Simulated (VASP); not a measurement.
A cell of Ba (bcc) near equilibrium:

```xyz
1
Lattice="-2.5132 2.5132 2.5132 2.5132 -2.5132 2.5132 2.5132 2.5132 -2.5132" Properties=species:S:1:pos:R:3 pbc="T T T"
Ba     2.5132     2.5132    -2.5132
```

Method: PBE GGA, VASP's PBE PAW potentials (set 64) (plane waves; VASP).

```
run               ΔE (meV/atom)    σxx    σyy    σzz  largest shear component, with its sign (GPa)  largest force (eV/Å)
----------------  -------------  -----  -----  -----  --------------------------------------------  --------------------
as it is                    0.0   0.03   0.03   0.03                                          0.00                 0.000
after one change            1.6  -0.18  -0.31  -0.18                                          0.00                 0.000
```
Stress is in GPa, positive when the cell is compressed.

Question: What was changed between the two runs?
A) uniaxial strain of +3.0 % along y
B) isotropic strain of -2.0 %
C) biaxial strain of -2.0 % in the yz plane
D) isotropic strain of -3.0 %

Answer: A, uniaxial strain of +3.0 % along y

The compound is Ba in the bcc structure.
